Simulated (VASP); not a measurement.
# CrN (Pm-3m) in VASP: further runs

Runs on CrN. Level: PBE. Tasks: single point.

All numbers are computed with VASP 6.6.1; they aren't measurements. Logs are shortened: lines on timing, memory, paths and dates and some standing lists are left out, and cuts for length are marked.

### Step 1. The cell of the first run

The structure is cubic, space group Pm-3m (No. 221). Conventional cell: a = 2.509 Å, b = 2.509 Å, c = 2.509 Å, α = 90.00°, β = 90.00°, γ = 90.00°. Within 2.9 Å of Cr (site symmetry m-3m) lie 8 N at 2.17 Å and 6 Cr at 2.51 Å. Within 2.9 Å of N (site symmetry m-3m) lie 8 Cr at 2.17 Å and 6 N at 2.51 Å.

### Step 2. Single point, PBE, collinear spin, ferromagnetic start

Input file INCAR:

```
SYSTEM = CrN
PREC     = Accurate       ! precision mode
ENCUT    = 600            ! plane-wave cutoff, eV
EDIFF    = 1E-6           ! SCF threshold, eV
ISMEAR   = -1             ! smearing method
SIGMA    = 0.05           ! smearing width, eV
LREAL    = .FALSE.        ! projectors in reciprocal space
LASPH    = .TRUE.         ! aspherical terms in the spheres
NELM     = 200            ! most SCF steps
ALGO     = Normal         ! electronic algorithm
ISIF     = 2              ! what is computed and relaxed
LWAVE    = .FALSE.        ! write WAVECAR
LCHARG   = .FALSE.        ! write CHGCAR
ISPIN    = 2              ! spin polarisation
MAGMOM   = -1.38 0        ! initial moments
LORBIT   = 11             ! projections on sites
LMAXMIX  = 4              ! l up to which the mixer works
GGA      = PE             ! functional
NBANDS   = 20             ! bands
GGA_COMPAT= .FALSE.
```

Input file KPOINTS:

```
regular mesh
0
G
  11 11 11
  0 0 0
```

Input file POSCAR:

```
CrN
1.0
    2.5086900000      0.0000000000      0.0000000000
    0.0000000000      2.5086900000      0.0000000000
    0.0000000000      0.0000000000      2.5086900000
Cr N
1 1
Direct
    0.5000000000      0.5000000000      0.5000000000
    0.0000000000      0.0000000000      0.0000000000
```

Potentials or basis: VASP PAW PBE potentials, release 64 (Cr_pv, N).

Launch:

```console
cat potpaw_PBE.64/Cr_pv/POTCAR potpaw_PBE.64/N/POTCAR > POTCAR
mpirun -np 1 vasp_std > vasp.out
```

OUTCAR:

```text
SYSTEM = CrN
   PREC = Accurate
   ENCUT = 600
   EDIFF = 1E-6
   ISMEAR = -1
   LREAL = .FALSE.
   LASPH = .TRUE.
   NELM = 200
   ISIF = 2
   ISPIN = 2
   LORBIT = 11
   GGA = PE

 ion  position               nearest neighbor table
   1  0.500  0.500  0.500-   2 2.17   2 2.17   2 2.17   2 2.17   2 2.17   2 2.17   2 2.17   2 2.17

   2  0.000  0.000  0.000-   1 2.17   1 2.17   1 2.17   1 2.17   1 2.17   1 2.17   1 2.17   1 2.17

  LATTYP: Found a simple cubic cell.
 ALAT       =     2.5086900000

  Lattice vectors:

 A1 = (   2.5086900000,   0.0000000000,   0.0000000000)
 A2 = (   0.0000000000,   2.5086900000,   0.0000000000)
 A3 = (   0.0000000000,   0.0000000000,   2.5086900000)

Analysis of symmetry for initial positions (statically):
=====================================================================
 Subroutine PRICEL returns:
 Original cell was already a primitive cell.

 Routine SETGRP: Setting up the symmetry group for a
 simple cubic supercell.

 Subroutine GETGRP returns: Found 48 space group operations
 (whereof 48 operations were pure point group operations)
 out of a pool of 48 trial point group operations.

The static configuration has the point symmetry O_h .

Analysis of symmetry for dynamics (positions and initial velocities):
=====================================================================
 Subroutine PRICEL returns:
 Original cell was already a primitive cell.

 Routine SETGRP: Setting up the symmetry group for a
 simple cubic supercell.

 Subroutine GETGRP returns: Found 48 space group operations
 (whereof 48 operations were pure point group operations)
 out of a pool of 48 trial point group operations.

The dynamic configuration has the point symmetry O_h .

Analysis of structural, dynamic, and magnetic symmetry:
=====================================================================
 Subroutine PRICEL returns:
 Original cell was already a primitive cell.

 Routine SETGRP: Setting up the symmetry group for a
 simple cubic supercell.

 Subroutine GETGRP returns: Found 48 space group operations
 (whereof 48 operations were pure point group operations)
 out of a pool of 48 trial point group operations.

The overall configuration has the point symmetry O_h .

 Subroutine INISYM returns: Found 48 space group operations
 (whereof 48 operations are pure point group operations),
 and found     1 'primitive' translations

----------------------------------------------------------------------------------------

                                     Primitive cell

  volume of cell :      15.7885

  direct lattice vectors                    reciprocal lattice vectors
     2.508690000  0.000000000  0.000000000     0.398614416  0.000000000  0.000000000
     0.000000000  2.508690000  0.000000000     0.000000000  0.398614416  0.000000000
     0.000000000  0.000000000  2.508690000     0.000000000  0.000000000  0.398614416

  length of vectors
     2.508690000  2.508690000  2.508690000     0.398614416  0.398614416  0.398614416

  position of ions in fractional coordinates (direct lattice)
     0.500000000  0.500000000  0.500000000
     0.000000000  0.000000000  0.000000000

  ion indices of the primitive-cell ions
   primitive index   ion index
                 1           1
                 2           2

----------------------------------------------------------------------------------------

 KPOINTS: regular mesh

Automatic generation of k-mesh.
 Grid dimensions read from file:
 generate k-points for:   11   11   11

 Generating k-lattice:

  Cartesian coordinates                     Fractional coordinates (reciprocal lattice)
     0.036237674  0.000000000  0.000000000     0.090909091  0.000000000  0.000000000
     0.000000000  0.036237674  0.000000000     0.000000000  0.090909091  0.000000000
     0.000000000  0.000000000  0.036237674     0.000000000  0.000000000  0.090909091

  Length of vectors
     0.036237674  0.036237674  0.036237674

  Shift w.r.t. Gamma in fractional coordinates (k-lattice)
     0.000000000  0.000000000  0.000000000

 Subroutine IBZKPT returns following result:
 ===========================================

 Found     56 irreducible k-points:

 Following reciprocal coordinates:
            Coordinates               Weight
  0.000000  0.000000  0.000000      1.000000
  0.090909  0.000000  0.000000      6.000000
  0.181818  0.000000  0.000000      6.000000
  0.272727  0.000000  0.000000      6.000000
  0.363636  0.000000  0.000000      6.000000
  0.454545  0.000000  0.000000      6.000000
[... 16 lines left out ...]
  0.181818  0.090909  0.090909     24.000000
  0.272727  0.090909  0.090909     24.000000
 [... further k-points ...]
   k-points           NKPTS =     56   k-points in BZ     NKDIM =     56   number of bands    NBANDS=     20
   number of dos      NEDOS =    301   number of ions     NIONS =      2
   total plane-waves  NPLWV =   8000
   dimension x,y,z NGX =    20 NGY =   20 NGZ =   20
   dimension x,y,z NGXF=    40 NGYF=   40 NGZF=   40
   ions per type =               1   1
   NGX,Y,Z   is equivalent  to a cutoff of  13.25, 13.25, 13.25 a.u.
   NGXF,Y,Z  is equivalent  to a cutoff of  26.51, 26.51, 26.51 a.u.
 SYSTEM =  CrN
   PREC   = accura    normal or accurate (medium, high low for compatibility)
   ISTART =      0    job   : 0-new  1-cont  2-samecut
   ICHARG =      2    charge: 1-file 2-atom 10-const
   ISPIN  =      2    spin polarized calculation?
   LNONCOLLINEAR =      F non collinear calculations
   LSORBIT =      F    spin-orbit coupling
   LASPH  =      T    aspherical Exc in radial PAW
   ENCUT  =  600.0 eV  44.10 Ry    6.64 a.u.   5.01  5.01  5.01*2*pi/ulx,y,z
   NELM   =    200;   NELMIN=  2; NELMDL= -5     # of ELM steps
   EDIFF  = 0.1E-05   stopping-criterion for ELM
   LREAL  =      F    real-space projection
   EDIFFG = 0.1E-04   stopping-criterion for IOM
   NSW    =      0    number of steps for IOM
   IBRION =     -1    ionic relax: 0-MD 1-quasi-New 2-CG
   NFREE  =      0    steps in history (QN), initial steepest desc. (CG)
   ISIF   =      2    stress and relaxation
   ISYM   =      2    0-nonsym 1-usesym 2-fastsym
   POTIM  = 0.5000    time-step for ionic-motion
   TEBEG  =    0.0;   TEEND  =   0.0 temperature during run
   PSTRESS=    0.0 pullay stress
   NELECT =      17.0000    total number of electrons
   NUPDOWN=      -1.0000    fix difference up-down
   EMIN   =  10.00;   EMAX   =-10.00  energy-range for DOS
   EFERMI =   0.00;   METHOD = LEGACY
   ISMEAR =    -1;   SIGMA  =   0.05  broadening in eV -4-tet -1-fermi 0-gaus
   EFERMI_NEDOS =   21; number of points for ismear=-14 and -15
   IALGO  =     38    algorithm
   IMIX   =      4    mixing-type and parameters
     AMIX     =   0.40;   BMIX     =  1.00
     AMIX_MAG =   1.60;   BMIX_MAG =  1.00
  volume/ion in A,a.u.               =       7.89        53.27
  Fermi-wavevector in a.u.,A,eV,Ry     =   1.677944  3.170854 38.307151  2.815496
  Thomas-Fermi vector in A             =   2.762121
   LORBIT       =     11    0 simple, 1 ext, 2 COOP (PROOUT), +10 PAW based schemes
   GGA     = PE    functional components
   LHFCALC =     F    Hartree Fock is set to
   AEXX    =    0.0000 exact exchange contribution
   IVDW    =     0    specifies the selected vdW correction
   LEPSILON=     F    determine dielectric tensor
   LRPA    =     F    only Hartree local field effects (RPA)
 spin polarized calculation
  energy-cutoff  :      600.00
  volume of cell :       15.79
 maximum number of plane-waves:       537
   NGX = 11   NGY = 11   NGZ = 11

 number of electron      16.9999996 magnetization      -0.8650139

 Free energy of the ion-electron system (eV)
  ---------------------------------------------------
  ext. energy  EPLUGINS =         0.00000000
  ---------------------------------------------------
  free energy    TOTEN  =       -17.55737590 eV

  energy without entropy =      -17.54691851  energy(sigma->0) =      -17.55214720

 E-fermi :  12.0714     XC(G=0): -14.2417

 val. band max:       12.0657344175   @ k =   0.4545   0.2727   0.2727
 cond. band min:      12.0731276182   @ k =   0.3636   0.2727   0.1818
 fundamental gap:      0.0073932007
 Fermi energy:        12.0714198539

 spin component 1

 k-point     1 :       0.0000    0.0000    0.0000
  band No.  band energies     occupation
      1     -30.8557      1.00000
      2     -30.8557      1.00000
      3     -30.8557      1.00000
      4      -6.2856      1.00000
      5       8.7289      1.00000
      6       8.7290      1.00000
[... 12 lines left out ...]
     19      37.6803      0.00000
     20      42.8892      0.00000

 k-point     2 :       0.0909    0.0000    0.0000
  band No.  band energies     occupation
      1     -30.9061      1.00000
      2     -30.8512      1.00000
      3     -30.8512      1.00000
      4      -6.1328      1.00000
      5       8.2661      1.00000
      6       8.7893      1.00000
[... 12 lines left out ...]
     19      37.6055      0.00000
     20      42.0137      0.00000
[... 465 lines left out ...]
      3     -30.8795      1.00000
      4      -5.4336      1.00000
      5       7.1556      1.00000
      6       8.3374      1.00000
[... 12 lines left out ...]
     19      37.4044      0.00000
     20      41.6219      0.00000

 k-point    24 :       0.2727    0.0909    0.0909
  band No.  band energies     occupation
      1     -31.1986      1.00000
      2     -30.8697      1.00000
      3     -30.8627      1.00000
      4      -4.8268      1.00000
      5       5.6264      1.00000
      6       8.3676      1.00000
[... 12 lines left out ...]
     19      38.7457      0.00000
     20      40.7190      0.00000

 [... further k-points ...]

 spin component 2

 k-point     1 :       0.0000    0.0000    0.0000
  band No.  band energies     occupation
      1     -31.8918      1.00000
      2     -31.8918      1.00000
      3     -31.8918      1.00000
      4      -6.1992      1.00000
      5       8.1870      1.00000
      6       8.1870      1.00000
[... 12 lines left out ...]
     19      37.3278      0.00000
     20      42.5717      0.00000

 k-point     2 :       0.0909    0.0000    0.0000
  band No.  band energies     occupation
      1     -31.9400      1.00000
      2     -31.8874      1.00000
      3     -31.8874      1.00000
      4      -6.0445      1.00000
      5       7.8899      1.00000
      6       8.2446      1.00000
[... 12 lines left out ...]
     19      37.2635      0.00000
     20      41.6998      0.00000
[... 465 lines left out ...]
      3     -31.9146      1.00000
      4      -5.3353      1.00000
      5       6.9941      1.00000
      6       7.9944      1.00000
[... 12 lines left out ...]
     19      37.0995      0.00000
     20      41.2943      0.00000

 k-point    24 :       0.2727    0.0909    0.0909
  band No.  band energies     occupation
      1     -32.2208      1.00000
      2     -31.9049      1.00000
      3     -31.8985      1.00000
      4      -4.7171      1.00000
      5       5.5399      1.00000
      6       8.0354      1.00000
[... 12 lines left out ...]
     19      38.4768      0.00000
     20      40.3982      0.00000

 [... further k-points ...]
[... 5 lines left out ...]
  --------------------------------------------------------------------------------------
  -------------------------------------------------------------------------------------
  Total        0.0019581      0.0019581      0.0019581      0.0000000      0.0000000     -0.0000000
  in kB        0.1987031      0.1987031      0.1987031      0.0000000      0.0000000     -0.0000000
  external PRESSURE =       0.1987031 kB  Pullay stress =       0.0000000 kB

 VOLUME and BASIS-vectors are now :
 -----------------------------------------------------------------------------
  energy-cutoff  :      600.00
  volume of cell :       15.79
      direct lattice vectors                 reciprocal lattice vectors
     2.508690000  0.000000000  0.000000000     0.398614416  0.000000000  0.000000000
     0.000000000  2.508690000  0.000000000     0.000000000  0.398614416  0.000000000
     0.000000000  0.000000000  2.508690000     0.000000000  0.000000000  0.398614416

 POSITION                                       TOTAL-FORCE (eV/Angst)
 -----------------------------------------------------------------------------------
      1.25435      1.25435      1.25435         0.000000      0.000000      0.000000
      0.00000      0.00000      0.00000         0.000000      0.000000      0.000000
 -----------------------------------------------------------------------------------
    total drift:                               -0.000000      0.000000     -0.000000

  FREE ENERGIE OF THE ION-ELECTRON SYSTEM (eV)
  ---------------------------------------------------
  free  energy   TOTEN  =       -17.5573758966 eV

  energy  without entropy=      -17.5469185123  energy(sigma->0) =      -17.55214720

 total charge

# of ion       s       p       d       tot
------------------------------------------
    1        0.311   6.361   4.324  10.996
    2        1.265   2.392   0.000   3.656
--------------------------------------------------
tot          1.576   8.753   4.324  14.653

 magnetization (x)

# of ion       s       p       d       tot
------------------------------------------
    1       -0.010  -0.016  -0.957  -0.983
    2       -0.002   0.127   0.000   0.125
--------------------------------------------------
tot         -0.011   0.111  -0.957  -0.857
```

Wall time 27 s (1 thread of Intel Xeon 6455B, shared host); peak memory 0.15 GiB.

What came out:

```
Free energy                                           : -17.5574 eV
Pressure                                              : 0.0 GPa
Net moment                                            : -0.87 μB per cell
Site moments                                          : Cr -0.98; N +0.12 μB
Valence electrons inside the program's atomic spheres : Cr 11.00; N 3.66
```

Caveat: a cell with one magnetic atom can't hold antiferromagnetic order, which such compounds often take. With open d or f shells a metallic result of PBE can be an artefact of self-interaction; +U or a hybrid may open a gap.

(Continued in part 2 of 2.)
